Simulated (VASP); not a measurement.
# Nb4Se3SI4 (a cell with a defect) in VASP: single point with r2SCAN

Aim: the single point of Nb4Se3SI4 (a cell with a defect) with r2SCAN.

All numbers are computed with VASP 6.6.1; they aren't measurements. Logs are shortened: lines on timing, memory, paths and dates and some standing lists are left out, and cuts for length are marked.

**1. The cell of the first run**

The cell holds a defect, 12 atoms: a = 7.517 Å, b = 7.318 Å, c = 7.704 Å, α = 62.11°, β = 60.54°, γ = 62.01°.

**2. Single point, r2SCAN**

POSCAR reads:

```
Nb4Se3SI4
1.0
   -0.1056680000      5.4375140000      5.1895090000
    5.2005160000     -0.0641030000      5.1479440000
    5.3467380000      5.5421700000     -0.2103250000
Nb Se S I
4 3 1 4
Direct
    0.4197510000      0.4005840000      0.4019260000
    0.7833140000      0.4051610000      0.4234910000
    0.3716840000      0.4108220000      0.7856040000
    0.4180280000      0.7879000000      0.3865210000
    0.6168940000      0.6250010000      0.6200500000
    0.1419290000      0.6234950000      0.6035190000
    0.6251210000      0.1378670000      0.6106680000
    0.6449480000      0.6095710000      0.1318640000
    0.1295380000      0.1335270000      0.1284950000
    0.6315050000      0.1212470000      0.1275780000
    0.1237840000      0.1378290000      0.6102170000
    0.1365730000      0.6387160000      0.1147210000
```

INCAR.step1 reads:

```
ALGO     = Normal         # electronic algorithm
EDIFF    = 1E-5           # SCF threshold, eV
ENCUT    = 440            # plane-wave cutoff, eV
GGA      = PE             # functional
GGA_COMPAT= F            
ISMEAR   = -1             # smearing method
LASPH    = T              # aspherical terms in the spheres
LCHARG   = F              # write CHGCAR
LREAL    = F              # projectors in reciprocal space
LWAVE    = T              # write WAVECAR
NBANDS   = 64             # bands
NELM     = 120            # most SCF steps
PREC     = Accurate       # precision mode
SIGMA    = 0.0437         # smearing width, eV
```

INCAR.step2 reads:

```
ALGO     = Normal         # electronic algorithm
EDIFF    = 1E-6           # SCF threshold, eV
ENCUT    = 440            # plane-wave cutoff, eV
GGA_COMPAT= F            
ISIF     = 2              # what is computed and relaxed
ISMEAR   = -1             # smearing method
ISTART   = 1            
LASPH    = T              # aspherical terms in the spheres
LCHARG   = F              # write CHGCAR
LMIXTAU  = T            
LREAL    = F              # projectors in reciprocal space
LWAVE    = F              # write WAVECAR
METAGGA  = R2SCAN         # meta-GGA
NBANDS   = 64             # bands
NELM     = 120            # most SCF steps
PREC     = Accurate       # precision mode
SIGMA    = 0.0437         # smearing width, eV
```

KPOINTS reads:

```
Automatic mesh
0
Gamma
  3 3 3
  0 0 0.5
```

Potentials or basis: VASP PAW PBE potentials, release 64 (Nb_sv, Se, S, I).

Command:

```bash
cat potpaw_PBE.64/Nb_sv/POTCAR potpaw_PBE.64/Se/POTCAR potpaw_PBE.64/S/POTCAR potpaw_PBE.64/I/POTCAR > POTCAR
cp INCAR.step1 INCAR
mpirun -np 1 vasp_std > vasp.out
cp INCAR.step2 INCAR
mpirun -np 1 vasp_std > vasp.out
```

OUTCAR:

```text
EDIFF = 1E-6
   ENCUT = 440
   ISIF = 2
   ISMEAR = -1
   ISTART = 1
   LASPH = T
   LREAL = F
   METAGGA = R2SCAN
   NELM = 120
   PREC = Accurate

 ion  position               nearest neighbor table
   1  0.420  0.401  0.402-   6 2.33   7 2.33   8 2.35   4 2.77   3 2.83   2 2.83  11 2.97  10 2.98
                            12 3.16
   2  0.783  0.405  0.423-   5 2.23   7 2.28   8 2.46   1 2.83   4 2.88  11 2.96   3 2.98   9 3.07
                            12 3.14
   3  0.372  0.411  0.786-   6 2.28   7 2.42   5 2.45   1 2.83   9 2.85   2 2.98   4 3.02  12 3.02

   4  0.418  0.788  0.387-   8 2.34   6 2.37   5 2.42   1 2.77   2 2.88  10 2.91   3 3.02   9 3.07
                            11 3.08
   5  0.617  0.625  0.620-   2 2.23   4 2.42   3 2.45
   6  0.142  0.623  0.604-   3 2.28   1 2.33   4 2.37
   7  0.625  0.138  0.611-   2 2.28   1 2.33   3 2.42
   8  0.645  0.610  0.132-   4 2.34   1 2.35   2 2.46
   9  0.130  0.134  0.128-   3 2.85   4 3.07   2 3.07
  10  0.632  0.121  0.128-   4 2.91   1 2.98
  11  0.124  0.138  0.610-   2 2.96   1 2.97   4 3.08
  12  0.137  0.639  0.115-   3 3.02   2 3.14   1 3.16

  LATTYP: Found a triclinic cell.
 ALAT       =     7.6744961590
 B/A-ratio  =     2.4322627409
 C/A-ratio  =     1.0038095261
 COS(alpha) =     0.0019317302
 COS(beta)  =     0.5221100396
 COS(gamma) =     0.8063067469

  Lattice vectors:

 A1 = (  -5.4524060000,  -0.1046560000,   5.3998340000)
 A2 = ( -10.8642580000,  10.8344750000,  10.6309080000)
 A3 = (  -5.3467380000,  -5.5421700000,   0.2103250000)

Analysis of symmetry for initial positions (statically):
=====================================================================
 Subroutine PRICEL returns:
 Original cell was already a primitive cell.

 Routine SETGRP: Setting up the symmetry group for a
 triclinic supercell.

 Subroutine GETGRP returns: Found  1 space group operations
 (whereof  1 operations were pure point group operations)
 out of a pool of  2 trial point group operations.

The static configuration has the point symmetry C_1 .

Analysis of symmetry for dynamics (positions and initial velocities):
=====================================================================
 Subroutine PRICEL returns:
 Original cell was already a primitive cell.

 Routine SETGRP: Setting up the symmetry group for a
 triclinic supercell.

 Subroutine GETGRP returns: Found  1 space group operations
 (whereof  1 operations were pure point group operations)
 out of a pool of  2 trial point group operations.

The dynamic configuration has the point symmetry C_1 .

 Subroutine INISYM returns: Found  1 space group operations
 (whereof  1 operations are pure point group operations),
 and found     1 'primitive' translations

----------------------------------------------------------------------------------------

                                     Primitive cell

  volume of cell :     309.9783

  direct lattice vectors                    reciprocal lattice vectors
    -0.105668000  5.437514000  5.189509000    -0.091997715  0.092324216  0.094086853
     5.200516000 -0.064103000  5.147944000     0.096473796 -0.089440834  0.095679568
     5.346738000  5.542170000 -0.210325000     0.091376325  0.088819426 -0.091203488

  length of vectors
     7.517228737  7.317841436  7.703732352     0.160747244  0.162669713  0.156705454

  position of ions in fractional coordinates (direct lattice)
     0.419751000  0.400584000  0.401926000
     0.783314000  0.405161000  0.423491000
     0.371684000  0.410822000  0.785604000
     0.418028000  0.787900000  0.386521000
     0.616894000  0.625001000  0.620050000
     0.141929000  0.623495000  0.603519000
     0.625121000  0.137867000  0.610668000
     0.644948000  0.609571000  0.131864000
     0.129538000  0.133527000  0.128495000
     0.631505000  0.121247000  0.127578000
     0.123784000  0.137829000  0.610217000
     0.136573000  0.638716000  0.114721000

  ion indices of the primitive-cell ions
   primitive index   ion index
                 1           1
                 2           2
                 3           3
                 4           4
                 5           5
                 6           6
                 7           7
                 8           8
                 9           9
                10          10
                11          11
                12          12

----------------------------------------------------------------------------------------

 KPOINTS: Automatic mesh

Automatic generation of k-mesh.
 Grid dimensions read from file:
 generate k-points for:    3    3    3

 Generating k-lattice:

  Cartesian coordinates                     Fractional coordinates (reciprocal lattice)
    -0.030665905  0.030774739  0.031362284     0.333333333  0.000000000 -0.000000000
     0.032157932 -0.029813611  0.031893189     0.000000000  0.333333333  0.000000000
     0.030458775  0.029606475 -0.030401163    -0.000000000 -0.000000000  0.333333333

  Length of vectors
     0.053582415  0.054223238  0.052235151

  Shift w.r.t. Gamma in fractional coordinates (k-lattice)
     0.000000000  0.000000000  0.500000000

 Subroutine IBZKPT returns following result:
 ===========================================

 Found     14 irreducible k-points:

 Following reciprocal coordinates:
            Coordinates               Weight
  0.000000  0.000000  0.166667      2.000000
  0.333333  0.000000  0.166667      2.000000
 -0.333333  0.000000  0.166667      2.000000
  0.000000  0.333333  0.166667      2.000000
  0.333333  0.333333  0.166667      2.000000
 -0.333333  0.333333  0.166667      2.000000
 -0.000000 -0.333333  0.166667      2.000000
  0.333333 -0.333333  0.166667      2.000000
 -0.333333 -0.333333  0.166667      2.000000
  0.000000  0.000000  0.500000      1.000000
  0.333333  0.000000  0.500000      2.000000
 -0.000000  0.333333  0.500000      2.000000
  0.333333  0.333333  0.500000      2.000000
 -0.333333  0.333333  0.500000      2.000000
   k-points           NKPTS =     14   k-points in BZ     NKDIM =     14   number of bands    NBANDS=     64
   number of dos      NEDOS =    301   number of ions     NIONS =     12
   total plane-waves  NPLWV = 145800
   dimension x,y,z NGX =    54 NGY =   50 NGZ =   54
   dimension x,y,z NGXF=   108 NGYF=  100 NGZF=  108
   ions per type =               4   3   1   4
   NGX,Y,Z   is equivalent  to a cutoff of  11.94, 11.36, 11.65 a.u.
   NGXF,Y,Z  is equivalent  to a cutoff of  23.88, 22.72, 23.31 a.u.
 SYSTEM =  unknown system
   PREC   = accura    normal or accurate (medium, high low for compatibility)
   ISTART =      1    job   : 0-new  1-cont  2-samecut
   ICHARG =      0    charge: 1-file 2-atom 10-const
   ISPIN  =      1    spin polarized calculation?
   LNONCOLLINEAR =      F non collinear calculations
   LSORBIT =      F    spin-orbit coupling
   LASPH  =      T    aspherical Exc in radial PAW
   ENCUT  =  440.0 eV  32.34 Ry    5.69 a.u.  12.86 12.52 13.18*2*pi/ulx,y,z
   NELM   =    120;   NELMIN=  2; NELMDL=  0     # of ELM steps
   EDIFF  = 0.1E-05   stopping-criterion for ELM
   LREAL  =      F    real-space projection
   EDIFFG = 0.1E-04   stopping-criterion for IOM
   NSW    =      0    number of steps for IOM
   IBRION =     -1    ionic relax: 0-MD 1-quasi-New 2-CG
   NFREE  =      0    steps in history (QN), initial steepest desc. (CG)
   ISIF   =      2    stress and relaxation
   ISYM   =      2    0-nonsym 1-usesym 2-fastsym
   POTIM  = 0.5000    time-step for ionic-motion
   TEBEG  =    0.0;   TEEND  =   0.0 temperature during run
   PSTRESS=    0.0 pullay stress
   NELECT =     104.0000    total number of electrons
   NUPDOWN=      -1.0000    fix difference up-down
   EMIN   =  10.00;   EMAX   =-10.00  energy-range for DOS
   EFERMI =   0.00;   METHOD = LEGACY
   ISMEAR =    -1;   SIGMA  =   0.04  broadening in eV -4-tet -1-fermi 0-gaus
   EFERMI_NEDOS =   21; number of points for ismear=-14 and -15
   IALGO  =     38    algorithm
   IMIX   =      4    mixing-type and parameters
     AMIX     =   0.40;   BMIX     =  1.00
     AMIX_MAG =   1.60;   BMIX_MAG =  1.00
  volume/ion in A,a.u.               =      25.83       174.32
  Fermi-wavevector in a.u.,A,eV,Ry     =   1.137563  2.149683 17.606617  1.294050
  Thomas-Fermi vector in A             =   2.274268
   LORBIT       =      0    0 simple, 1 ext, 2 COOP (PROOUT), +10 PAW based schemes
   METAGGA = R2SCAN    functional components
   LHFCALC =     F    Hartree Fock is set to
   AEXX    =    0.0000 exact exchange contribution
   IVDW    =     0    specifies the selected vdW correction
   LEPSILON=     F    determine dielectric tensor
   LRPA    =     F    only Hartree local field effects (RPA)
 non-spin polarized calculation
  energy-cutoff  :      440.00
  volume of cell :      309.98
 maximum number of plane-waves:      6512
 NGX is ok and might be reduce to    54
   NGX = 25   NGY = 25   NGZ = 27

 number of electron     103.9999999 magnetization

 Free energy of the ion-electron system (eV)
  ---------------------------------------------------
  ext. energy  EPLUGINS =         0.00000000
  ---------------------------------------------------
  free energy    TOTEN  =      -256.47009598 eV

  energy without entropy =     -256.41022333  energy(sigma->0) =     -256.44015966

 E-fermi :   6.4637     XC(G=0): -10.2217

 val. band max:        6.4563046343   @ k =  -0.3333   0.3333   0.5000
 cond. band min:       6.4937359008   @ k =   0.3333   0.0000   0.1667
 fundamental gap:      0.0374312665
 Fermi energy:         6.4636898319

 k-point     1 :       0.0000    0.0000    0.1667
  band No.  band energies     occupation
      1     -50.7058      2.00000
      2     -50.6316      2.00000
      3     -50.5959      2.00000
      4     -50.4341      2.00000
      5     -26.7265      2.00000
      6     -26.4722      2.00000
[... 56 lines left out ...]
     63       9.6554      0.00000
     64       9.7937      0.00000

 k-point     2 :       0.3333    0.0000    0.1667
  band No.  band energies     occupation
      1     -50.7058      2.00000
      2     -50.6316      2.00000
      3     -50.5959      2.00000
      4     -50.4341      2.00000
      5     -26.7249      2.00000
      6     -26.4713      2.00000
[... 793 lines left out ...]
     63       9.5246      0.00000
     64       9.6744      0.00000

 k-point    14 :      -0.3333    0.3333    0.5000
  band No.  band energies     occupation
      1     -50.7058      2.00000
      2     -50.6316      2.00000
      3     -50.5959      2.00000
      4     -50.4341      2.00000
      5     -26.7229      2.00000
      6     -26.4711      2.00000
[... 56 lines left out ...]
     63       9.5556      0.00000
     64       9.7095      0.00000

------------------------ aborting loop because EDIFF is reached ----------------------------------------

  FORCE on cell =-STRESS in cart. coord.  units (eV):
  Direction    XX          YY          ZZ          XY          YZ          ZX
  --------------------------------------------------------------------------------------
  -------------------------------------------------------------------------------------
  Total       27.4439522     19.8019026     26.6790191     -1.6910405     -0.1863991      2.1609415
  in kB      141.8488764    102.3496037    137.8951858     -8.7404390     -0.9634362     11.1692046
  external PRESSURE =     127.3645553 kB  Pullay stress =       0.0000000 kB

 VOLUME and BASIS-vectors are now :
 -----------------------------------------------------------------------------
  energy-cutoff  :      440.00
  volume of cell :      309.98
      direct lattice vectors                 reciprocal lattice vectors
    -0.105668000  5.437514000  5.189509000    -0.091997715  0.092324216  0.094086853
     5.200516000 -0.064103000  5.147944000     0.096473796 -0.089440834  0.095679568
     5.346738000  5.542170000 -0.210325000     0.091376325  0.088819426 -0.091203488

 POSITION                                       TOTAL-FORCE (eV/Angst)
 -----------------------------------------------------------------------------------
      4.18788      4.48427      4.15595        -2.666732     -2.937835      0.028116
      4.28857      6.58037      6.06169        -5.250922     -1.661293      4.478215
      6.29763      6.34865      3.87851         1.216444      4.245556     -0.817656
      6.11994      4.36469      6.14413         0.261957     -1.266714      2.601917
      6.50039      6.75073      6.28844         5.609816      1.998320      1.504096
      6.45436      4.07658      3.81932         4.087107     -4.438405     -3.139955
      3.91601      6.77469      3.82536        -2.129537      3.952755     -4.942379
      3.80698      4.19865      6.45727        -0.706693     -0.088925      1.083265
      1.36775      1.40795      1.33260        -0.238620      0.016545     -0.461049
      1.24594      4.13310      3.87454        -0.077166     -0.275123      0.222970
      3.96637      4.04617      1.22357         0.005140      0.295773     -0.273187
      3.92060      1.33748      3.97269        -0.110793      0.159345     -0.284353
 -----------------------------------------------------------------------------------
    total drift:                                0.001370      0.000618     -0.001093

  FREE ENERGIE OF THE ION-ELECTRON SYSTEM (eV)
  ---------------------------------------------------
  free  energy   TOTEN  =      -256.4700959823 eV

  energy  without entropy=     -256.4102233344  energy(sigma->0) =     -256.44015966
```

Wall time 19 min (1 thread of Intel Xeon Platinum 8259CL at 2.50GHz (Skylake/Cascade Lake), shared host); peak memory 0.5 GiB.

Results:

```
Free energy            : -256.4701 eV
Pressure               : 12.7 GPa
Largest force          : 7.098 eV/Å
Band gap on the k mesh : 0.01 eV
```

Forces in eV/Å, atoms in the order of the input:
```
Nb  -2.667 -2.938  0.028
Nb  -5.251 -1.661  4.478
Nb   1.216  4.246 -0.818
Nb   0.262 -1.267  2.602
Se   5.610  1.998  1.504
Se   4.087 -4.438 -3.140
Se  -2.130  3.953 -4.942
S   -0.707 -0.089  1.083
I   -0.239  0.017 -0.461
I   -0.077 -0.275  0.223
I    0.005  0.296 -0.273
I   -0.111  0.159 -0.284
```

Levels at points of the mesh, in eV from the valence-band top:
```tsv
k point	band 49	band 50	band 51	band 52	band 53	band 54	band 55	band 56
(0.00, 0.00, 0.50)	-1.35	-1.19	-1.00	-0.10	0.17	0.41	1.23	1.65
```

Caveat: the smearing spreads over this small gap; semilocal functionals underestimate gaps, and a narrow one can read as zero; the PAW data sets were made with another functional, which shifts forces and pressure a little; spin-orbit coupling is left out, which moves the levels of the heavy elements.

The gap in the log of VASP goes by the Fermi energy; the results here count the filled bands.